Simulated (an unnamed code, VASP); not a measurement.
# InSe in two plane-wave programs, part 3 of 3

Aim: how closely do two programs agree when they are given the same cell, functional and k mesh? The cell is taken from a series of runs on this material, whose earlier steps may have relaxed, scaled, displaced or heated it; both programs get it as it stands.

VASP 6.6.1 and the unnamed code.

So far: The structure; the unnamed code: zone-centre phonons, PBEsol, pair 1; VASP: zone-centre phonons, PBEsol, pair 1.

## (4) Comparison

Known differences besides the potentials themselves: fixed occupations in the unnamed code, narrow Gaussian smearing in VASP; the unnamed code cuts the interaction across the vacuum, VASP repeats the sheet without a dipole correction; the data sets hold 58 valence electrons in the unnamed code (on its PAW soft_1 files) and 38 in VASP; the cutoff is 420 eV in the unnamed code and 500 eV in VASP; the unnamed code makes its cores anew for this functional, VASP keeps those of its PBE data sets. Total energies have different zeros and are not compared.

Both answers:

```
                  quantity  unnamed  VASP  difference
optical mode 1 to 2 (cm⁻¹)    36.2   34.5        +1.8
     optical mode 3 (cm⁻¹)   106.8  107.1     -0.33 %
optical mode 4 to 5 (cm⁻¹)   171.7  171.8     -0.07 %
optical mode 6 to 7 (cm⁻¹)   175.6  175.6     -0.02 %
     optical mode 8 (cm⁻¹)   203.4  203.8     -0.22 %
     optical mode 9 (cm⁻¹)   230.3  231.0     -0.33 %
```

Modes are paired by rising frequency, not by their patterns, so a pair may set unlike modes beside each other; they are those without the splitting of longitudinal modes. Where the cell holds vacuum, a pressure given here is an average over it and none of the material.

## (5) VASP: zone-centre phonons, PBEsol, pair 2

Second derivatives magnify differences that forces hide, and they need a tight electronic threshold.

INCAR

```
SYSTEM = InSe
PREC = Accurate
ENCUT = 500
EDIFF = 1E-08
NELM = 120
ISMEAR = 0
SIGMA = 0.01
LREAL = .FALSE.
ALGO = Normal
GGA = PS
NBANDS = 25
LORBIT = 11
LWAVE = .FALSE.
LCHARG = .FALSE.
ISIF = 2
IBRION = 8
LASPH = .TRUE.
GGA_COMPAT = .FALSE.
EFERMI = MIDGAP
NELMDL = -8
KPAR = 2
```

POSCAR

```
InSe
1.0
    3.9161643421      0.0000000000      0.0000000000
   -1.9580821711      3.4607120465      0.0000000000
    0.0000000000      0.0000000000     34.0999600000
In Se
2 2
Direct
    0.3346085462      0.6692170924      0.3632109817
    0.3346085462      0.6692170924      0.2819510654
    0.6653914538      0.3307829076      0.4014860168
    0.6653914538      0.3307829076      0.2436760303
```

KPOINTS

```
Automatic mesh
0
Gamma
9 9 1
0 0 0
```

PAW data sets: In_d and Se (PBE family, release 64).

On the command line:

```sh
> mpirun -np 2 vasp_std
```

Numbers of over 12 decimals in the logs are rounded to 6 here.

Output:

```text
[banner, memory and clock lines left out]
running    2 mpi-ranks, on    1 nodes
[...]
[... a notice as in an earlier step ...]

 LDA part: xc-table for (Slater+PW92), standard interpolation
 POSCAR, INCAR and KPOINTS ok, starting setup
[...]
entering main loop
       N       E                     dE             d eps       ncg     rms          rms(c)
DAV:   1     0.297461142888E+03    0.29746E+03   -0.14580E+04  1402   0.113E+03
DAV:   2     0.178550313037E+02   -0.27961E+03   -0.27537E+03  1497   0.285E+02
DAV:   3    -0.150326433506E+02   -0.32888E+02   -0.32634E+02  1691   0.123E+02
DAV:   4    -0.159970698997E+02   -0.96443E+00   -0.96307E+00  1525   0.268E+01
[...]
DAV:  29    -0.155484324734E+02   -0.50937E-07    0.81831E-10   969   0.142E-04    0.170E-05
DAV:  30    -0.155484324859E+02   -0.12534E-07    0.10198E-09   903   0.565E-05    0.161E-05
DAV:  31    -0.155484324937E+02   -0.77898E-08    0.10420E-09   837   0.366E-05
   1 F= -.15548432E+02 E0= -.15548432E+02  d E =0.000000E+00
[...]
RMM:  12    -0.804521071026E-01    0.45428E-07   -0.70728E-08  2349   0.474E-05    0.684E-06
RMM:  13    -0.804521188680E-01   -0.11765E-07   -0.23888E-08  2389   0.364E-05    0.140E-05
RMM:  14    -0.804521146354E-01    0.42326E-08   -0.57508E-09  2107   0.322E-05    0.307E-06
 first order change of Fermi-energy  -0.17060E-01
 force on displaced ion       3 direction 2 :   0.000  -5.389   0.106
 Linear response progress:
  Degree of freedom:   6/  6
       N       E                     dE             d eps       ncg     rms          rms(c)
RMM:   1    -0.113308114593E+00   -0.11331E+00    0.94491E-02  2440   0.157E+00
RMM:   2    -0.111776112495E+00    0.15320E-02   -0.18236E-03  1898   0.499E-01    0.132E-01
RMM:   3    -0.111864381356E+00   -0.88269E-04   -0.10482E-03  2229   0.211E-01    0.516E-02
RMM:   4    -0.111828249561E+00    0.36132E-04   -0.17006E-04  2406   0.629E-02    0.239E-02
[...]
RMM:  17    -0.111789286520E+00    0.66075E-07   -0.47586E-08  2133   0.131E-04    0.131E-04
RMM:  18    -0.111789262188E+00    0.24332E-07   -0.43279E-08  2310   0.715E-05    0.924E-05
RMM:  19    -0.111789260014E+00    0.21741E-08    0.36508E-08  2305   0.511E-05    0.904E-06
 first order change of Fermi-energy  -0.53580E+00
 force on displaced ion       3 direction 3 :  -0.000   0.097  -7.125
 Linear response finished
```

Parts of OUTCAR (step 5):

```text
  Total        1.0199834      0.3200649      0.0297254     -0.0000000      0.0000000      0.0000000
  in kB        3.5360912      1.1096050      0.1030524     -0.0000000      0.0000000      0.0000000
  external PRESSURE =       1.5829162 kB  Pullay stress =       0.0000000 kB

 POSITION                                       TOTAL-FORCE (eV/Angst)
 -----------------------------------------------------------------------------------
     -0.00000      2.31597     12.38548        -0.000000      0.000567     -0.019595
     -0.00000      2.31597      9.61452        -0.000000      0.000567      0.019595
      1.95808      1.14474     13.69066         0.000000     -0.000567      0.019814
      1.95808      1.14474      8.30934         0.000000     -0.000567     -0.019814
 -----------------------------------------------------------------------------------
    total drift:                               -0.000000      0.001069      0.000124

[... 2 further parts left out ...]
```

## (6) the unnamed code: zone-centre phonons, PBEsol, pair 2

The same cell, functional and mesh now go to the unnamed code, which takes its cutoff from its data sets.

The cell is taken from a series of runs on this material, whose earlier steps may have relaxed, scaled, displaced or heated it; both programs get it as it stands.

input.yaml

```yaml
crystal:
  lattice:
    - [3.9161643421, 0.0, 0.0]
    - [-1.9580821711, 3.4607120465, 0.0]
    - [0.0, 0.0, 34.09996]
  atoms:
    - { symbol: In, position: [0.3346085462, 0.6692170924, 0.3632109817] }
    - { symbol: In, position: [0.3346085462, 0.6692170924, 0.2819510654] }
    - { symbol: Se, position: [0.6653914538, 0.3307829076, 0.4014860168] }
    - { symbol: Se, position: [0.6653914538, 0.3307829076, 0.2436760303] }
  periodic: [true, true, false]
kpoints:
  mp_grid: { grid: [9, 9, 1] }
hamiltonian:
  xc: pbesol
  pseudopotentials: { kind: paw, paw: { folder: soft_1 }, xc_functional: pbe }
scf:
  occupations: { method: fixed }
output:
  eigenvalues: true
phonons:
  method: dfpt
```

On the command line:

```sh
> dft run input.yaml --threads 4 --pin off --max-ram 16384MiB --backend cpu --events-out ev --progress --plain --runs-dir out
```

Output:

```text
[...]
Crystal: 4 atoms, lattice volume = 462.147 Å³
Basis set: ecut = 420 eV, 9149 PW (Γ), exchange–correlation on 54×54×480 points (8 copies of the dense FFT grid, shifted against one another)
Bands: 35, of which v1, the nominal top of the filled ones, is band 29 counted from 1 (28 counted from 0)
Symmetry: 4 space group operations
[...]
k-point 24: bands = [... 25 lower, -8.3358, -8.0424, -7.5737, -6.4513, -3.0216, -2.8232, -1.9166, -0.6796, ... 2 higher]
  ° read free of the cell's end (the report's vacuum.weakly_bound_levels)
[...]
ASR residual: 6.461e-5 → 0.000e0 eV/Å²; symmetrization residual: 4.170e-5 eV/Å²
[...]
ASR residual per site (eV/Å²): 2.81e-5 2.72e-5 6.46e-5 5.62e-5
[...]
[key lines of the parts left out:]
SCF converged after 13 iterations
Free energy (F): -21901.246355 eV
Fermi energy:    -6.051793 eV
```

Elapsed: 2.9 min, on 4 threads of Arm Neoverse V1, shared host; peak memory 1.9 GiB.

## (7) Comparison

What differs besides the data sets and the points named for the pairs above, as far as they apply: the data sets hold 58 valence electrons in the unnamed code (on its PAW soft_1 files) and 38 in VASP. Total energies have different zeros and are not compared.

Compared:

| quantity | unnamed code | VASP | difference |
| --- | --- | --- | --- |
| optical mode 1 (cm⁻¹) | 36.0 | 35.9 | +0.1 |
| optical mode 2 (cm⁻¹) | 36.5 | 36.0 | +0.5 |
| optical mode 3 (cm⁻¹) | 106.8 | 107.1 | -0.30 % |
| optical mode 4 to 5 (cm⁻¹) | 171.5 | 171.8 | -0.16 % |
| optical mode 6 (cm⁻¹) | 175.4 | 175.7 | -0.17 % |
| optical mode 7 (cm⁻¹) | 175.6 | 175.8 | -0.15 % |
| optical mode 8 (cm⁻¹) | 203.4 | 203.8 | -0.18 % |
| optical mode 9 (cm⁻¹) | 230.3 | 231.0 | -0.32 % |

Modes are paired by rising frequency, not by their patterns, so a pair may set unlike modes beside each other; they are those without the splitting of longitudinal modes. Where the cell holds vacuum, a pressure given here is an average over it and none of the material.

## (8) Outcome

```json
{
  "r.m.s. difference of the optical zone-centre modes, each program's sorted by frequency (zone-centre phonons, PBEsol, pair 1)": "0.89 cm⁻¹",
  "r.m.s. difference of the optical zone-centre modes, each program's sorted by frequency (zone-centre phonons, PBEsol, pair 2)": "0.39 cm⁻¹"
}
```

The r.m.s. difference of the optical zone-centre modes, each program's sorted by frequency is 0.89 cm⁻¹ (zone-centre phonons, PBEsol, pair 1). The data sets hold unlike numbers of valence electrons (58 in the unnamed code and 38 in VASP), so part of the differences may come from the potentials. Such differences can come from data sets, numerical settings and the points named under the comparisons, not from the functional's error against experiment.

[Lines on the potential files, build, host, timing and source positions are cut from VASP's logs without a mark.]

[Logs are printed without paths, hosts, clocks, repeated set-up lines and the standing remarks that a program may print on its own settings, such as how far it seeks lower states.]

[Hosts, paths, dates, database ids (printed as entryN), source tags and the programs' standing remarks are cut or masked in the printed files.]

[VASP runs that did not converge can be left out without a line of their own.]
